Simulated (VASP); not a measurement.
Method: PBE GGA, VASP's PBE PAW potentials (set 64) (plane waves; VASP).

Input for VASP

File POSCAR:
```
Si2Ni
1
    0.0000000000     2.6848060000     2.6848060000
    2.6848060000     0.0000000000     2.6848060000
    2.6848060000     2.6848060000     0.0000000000
Si Ni
2 1
Direct
  0.2500000000   0.2500000000   0.2500000000
  0.7500000000   0.7500000000   0.7500000000
  0.0000000000   0.0000000000   0.0000000000
```

KPOINTS:
```
K-points
0
Gamma
  9 9 9
```

INCAR:
```
GGA = PE   ! PBE
SIGMA = 0.272   ! width (eV)
ALGO = Normal
LWAVE = F
PREC = Accurate
EDIFF = 1E-6
LMAXMIX = 4   ! l cut-off of mixed one-centre charges
LASPH = T
ISMEAR = 0   ! Gaussian
LCHARG = F
ISIF = 2
LREAL = F
SYSTEM = Si2Ni
ENCUT = 300   ! plane-wave cut-off (eV)
NELM = 100   ! most electronic steps
```

POTCAR, in this order: Si Ni (PBE.64 set). Program: vasp_std.

The run wrote:

OSZICAR:
```
       N       E                     dE             d eps       ncg     rms          rms(c)
DAV:   1     0.509017830614E+02    0.50902E+02   -0.56346E+03   926   0.893E+02
DAV:   2    -0.167769028070E+02   -0.67679E+02   -0.63642E+02   975   0.203E+02
DAV:   3    -0.193365496568E+02   -0.25596E+01   -0.24918E+01  1138   0.430E+01
DAV:   4    -0.193810893661E+02   -0.44540E-01   -0.44481E-01  1083   0.590E+00
DAV:   5    -0.193820963400E+02   -0.10070E-02   -0.10068E-02  1156   0.870E-01    0.165E+01
DAV:   6    -0.237254130715E+02   -0.43433E+01   -0.52097E+01  1003   0.171E+02    0.239E+01
DAV:   7    -0.174355908915E+02    0.62898E+01   -0.15566E+01  1103   0.107E+02    0.392E+00
DAV:   8    -0.174030840952E+02    0.32507E-01   -0.21146E+00  1328   0.235E+01    0.282E+00
DAV:   9    -0.173493838546E+02    0.53700E-01   -0.30232E-01  1103   0.114E+01    0.609E-01
DAV:  10    -0.173476449057E+02    0.17389E-02   -0.12482E-02  1168   0.235E+00    0.236E-01
DAV:  11    -0.173477721898E+02   -0.12728E-03   -0.98465E-04  1068   0.243E-01    0.426E-02
DAV:  12    -0.173478042921E+02   -0.32102E-04   -0.60515E-05  1209   0.140E-01    0.223E-02
DAV:  13    -0.173478041115E+02    0.18056E-06   -0.24992E-05  1112   0.103E-01    0.879E-03
DAV:  14    -0.173478043646E+02   -0.25305E-06   -0.16144E-06   831   0.148E-02
   1 F= -.17347804E+02 E0= -.17329804E+02  d E =-.360005E-01
```

OUTCAR:
```
------------------------ aborting loop because EDIFF is reached ----------------------------------------
  FORCE on cell =-STRESS in cart. coord.  units (eV):
  Direction    XX          YY          ZZ          XY          YZ          ZX
  --------------------------------------------------------------------------------------
  Total        1.5690653      1.5690653      1.5690653     -0.0000000     -0.0000000     -0.0000000
  in kB       64.9505545     64.9505545     64.9505545     -0.0000000     -0.0000000     -0.0000000
  external PRESSURE =      64.9505545 kB  Pullay stress =       0.0000000 kB
  volume of cell :       38.71
      direct lattice vectors                 reciprocal lattice vectors
     0.000000000  2.684806000  2.684806000    -0.186233195  0.186233195  0.186233195
     2.684806000  0.000000000  2.684806000     0.186233195 -0.186233195  0.186233195
     2.684806000  2.684806000  0.000000000     0.186233195  0.186233195 -0.186233195
 POSITION                                       TOTAL-FORCE (eV/Angst)
 -----------------------------------------------------------------------------------
      1.34240      1.34240      1.34240         0.000000      0.000000      0.000000
      4.02721      4.02721      4.02721        -0.000000     -0.000000     -0.000000
      0.00000      0.00000      0.00000         0.000000     -0.000000     -0.000000
 -----------------------------------------------------------------------------------
    total drift:                               -0.000000      0.000000      0.000000
  FREE ENERGIE OF THE ION-ELECTRON SYSTEM (eV)
  ---------------------------------------------------
  free  energy   TOTEN  =       -17.3478043646 eV

  energy  without entropy=      -17.3118039142  energy(sigma->0) =      -17.32980414
```
(Selected blocks of OUTCAR.)

At this cut-off the stress carries a Pulay error, which pulls relaxed volumes low.

The structure is a computed database's Si2Ni entry (fluorite type) with its cell scaled; how it stands against other phases isn't given here. The cell was not relaxed at this level, and the positive pressure shows that it is compressed. The run is not spin-polarised, so no magnetic state was tried.
